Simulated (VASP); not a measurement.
Calculation: optB88-vdW, VASP's PBE PAW potentials (set 64) (plane waves; VASP).

Input for VASP

POSCAR:
```
HgSe
1
    0.0000000000     3.1589200341     3.1589200341
    3.1589200341     0.0000000000     3.1589200341
    3.1589200341     3.1589200341     0.0000000000
Hg Se
1 1
Direct
  0.0000000000   0.0000000000   0.0000000000
  0.2500000000   0.2500000000   0.2500000000
```

**INCAR**
```
AGGAC  =  0.0
ALGO  =  Normal
EDIFF  =  1E-7
ENCUT  =  520
GGA  =  BO
ISIF  =  2
ISMEAR  =  1
LASPH  =  .True.
LCHARG  =  .False.
LMAXMIX  =  6
LREAL  =  .False.
LUSE_VDW  =  .True.
LWAVE  =  .False.
NELM  =  100
PARAM1  =  0.1833333333
PARAM2  =  0.22
PREC  =  Accurate
SIGMA  =  0.1
SYSTEM  =  HgSe
```

KPOINTS:
```
Automatic mesh
0
Gamma
10 10 10
0 0 0
```

POTCAR, in this order: Hg Se (PBE.64 set). Program: vasp_std.

The run wrote:

File OUTCAR:
```
 ion  position               nearest neighbor table
   1  0.000  0.000  0.000-   2 2.74   2 2.74   2 2.74   2 2.74
   2  0.250  0.250  0.250-   1 2.74   1 2.74   1 2.74   1 2.74
  LATTYP: Found a face centered cubic cell.
 ALAT       =     6.3178400682
 Subroutine PRICEL returns:
 Original cell was already a primitive cell.
 Subroutine GETGRP returns: Found 24 space group operations
The static configuration has the point symmetry T_d .
The dynamic configuration has the point symmetry T_d .
 Subroutine INISYM returns: Found 24 space group operations
 Subroutine IBZKPT returns following result:
 Found     47 irreducible k-points:

 Following reciprocal coordinates:
            Coordinates               Weight
  0.000000  0.000000  0.000000      1.000000
  0.100000  0.000000  0.000000      8.000000
  0.200000  0.000000  0.000000      8.000000
  0.300000  0.000000  0.000000      8.000000
  0.400000  0.000000  0.000000      8.000000
  0.500000  0.000000  0.000000      4.000000
  0.100000  0.100000  0.000000      6.000000
  0.200000  0.100000  0.000000     24.000000
  0.300000  0.100000  0.000000     24.000000
  0.400000  0.100000  0.000000     24.000000
  0.500000  0.100000  0.000000     24.000000
 -0.400000  0.100000  0.000000     24.000000
 -0.300000  0.100000  0.000000     24.000000
 -0.200000  0.100000  0.000000     24.000000
 -0.100000  0.100000  0.000000     12.000000
  0.200000  0.200000  0.000000      6.000000
  0.300000  0.200000  0.000000     24.000000
  0.400000  0.200000  0.000000     24.000000
  0.500000  0.200000  0.000000     24.000000
 -0.400000  0.200000  0.000000     24.000000
 -0.300000  0.200000  0.000000     24.000000
 -0.200000  0.200000  0.000000     12.000000
  0.300000  0.300000  0.000000      6.000000
  0.400000  0.300000  0.000000     24.000000
...
```

**OSZICAR**
```
       N       E                     dE             d eps       ncg     rms          rms(c)
DAV:   1     0.115535122443E+03    0.11554E+03   -0.83159E+03  1230   0.120E+03
DAV:   2     0.508735711066E+01   -0.11045E+03   -0.10415E+03  1367   0.273E+02
DAV:   3     0.788664856791E-01   -0.50085E+01   -0.49783E+01  1472   0.600E+01
DAV:   4     0.498790765703E-01   -0.28987E-01   -0.28984E-01  1287   0.470E+00
DAV:   5     0.497050464874E-01   -0.17403E-03   -0.17402E-03  1472   0.348E-01    0.614E+00
DAV:   6     0.363616314585E+00    0.31391E+00   -0.66748E-01  1762   0.118E+01    0.497E+00
DAV:   7     0.370133198969E+00    0.65169E-02   -0.11491E-01  1292   0.276E+00    0.241E+00
DAV:   8     0.370935787035E+00    0.80259E-03   -0.11979E-02  1287   0.155E+00    0.175E-01
DAV:   9     0.371106671914E+00    0.17088E-03   -0.18131E-03  1432   0.635E-01    0.574E-02
DAV:  10     0.371100754125E+00   -0.59178E-05   -0.17064E-04  1287   0.177E-01    0.315E-02
DAV:  11     0.371090237792E+00   -0.10516E-04   -0.31401E-05  1372   0.646E-02    0.778E-03
DAV:  12     0.371091485905E+00    0.12481E-05   -0.69533E-06  1337   0.334E-02    0.331E-03
DAV:  13     0.371091502758E+00    0.16853E-07   -0.58665E-07  1267   0.621E-03
   1 F= 0.37109150E+00 E0= 0.37103012E+00  d E =0.184161E-03
```

File OUTCAR:
```
------------------------ aborting loop because EDIFF is reached ----------------------------------------
  FORCE on cell =-STRESS in cart. coord.  units (eV):
  Direction    XX          YY          ZZ          XY          YZ          ZX
  --------------------------------------------------------------------------------------
  Total       -0.4874705     -0.4874705     -0.4874705      0.0000000     -0.0000000      0.0000000
  in kB      -12.3883381    -12.3883381    -12.3883381      0.0000000     -0.0000000      0.0000000
  external PRESSURE =     -12.3883381 kB  Pullay stress =       0.0000000 kB
  volume of cell :       63.04
      direct lattice vectors                 reciprocal lattice vectors
     0.000000000  3.158920034  3.158920034    -0.158281943  0.158281943  0.158281943
     3.158920034  0.000000000  3.158920034     0.158281943 -0.158281943  0.158281943
     3.158920034  3.158920034  0.000000000     0.158281943  0.158281943 -0.158281943
  FREE ENERGIE OF THE ION-ELECTRON SYSTEM (eV)
  ---------------------------------------------------
  free  energy   TOTEN  =         0.3710915028 eV

  energy  without entropy=        0.3709073415  energy(sigma->0) =        0.37103012
```
(Selected blocks of OUTCAR.)

OUTCAR:
```
 val. band max:        0.5573654067   @ k =   0.0000   0.0000   0.0000

 cond. band min:       0.9132223050   @ k =   0.1000   0.0000   0.0000


 Fermi energy:         0.5590527767

 k-point     1 :       0.0000    0.0000    0.0000
  band No.  band energies     occupation
      1     -12.2062      2.00000
      2      -5.9947      2.00000
      3      -5.9947      2.00000
      4      -5.9947      2.00000
      5      -5.4416      2.00000
      6      -5.4416      2.00000
      7      -0.6492      2.00000
      8       0.5574      1.02856
      9       0.5574      1.02856
     10       0.5574      1.02856
     11       6.1463      0.00000
     12       6.1463      0.00000
     13       6.1463      0.00000

 k-point     2 :       0.1000    0.0000    0.0000
  band No.  band energies     occupation
      1     -12.1735      2.00000
      2      -5.9793      2.00000
      3      -5.9793      2.00000
      4      -5.9760      2.00000
      5      -5.4428      2.00000
      6      -5.4428      2.00000
      7      -1.1392      2.00000
      8       0.4757      1.99646
      9       0.4757      1.99646
     10       0.9132     -0.00001
     11       5.8464      0.00000
     12       6.2675      0.00000
     13       6.2675      0.00000

 k-point     3 :       0.2000    0.0000    0.0000
  band No.  band energies     occupation
      1     -12.0862      2.00000
      2      -5.9408      2.00000
      3      -5.9408      2.00000
      4      -5.9020      2.00000
      5      -5.4424      2.00000
      6      -5.4424      2.00000
      7      -2.0238      2.00000
      8       0.2724      2.00039
      9       0.2724      2.00039
     10       1.3518     -0.00000
     11       5.6774      0.00000
     12       6.5347      0.00000
     13       6.5347      0.00000

 k-point     4 :       0.3000    0.0000    0.0000
  band No.  band energies     occupation
      1     -11.9754      2.00000
      2      -5.8989      2.00000
      3      -5.8989      2.00000
...
```

Unless said otherwise, spin-orbit coupling is left out, though it shifts the bands of the heavy elements here.

The compound is HgSe in the zinc blende structure. This cell is one point of a volume scan, at 1.03 of the reference volume.
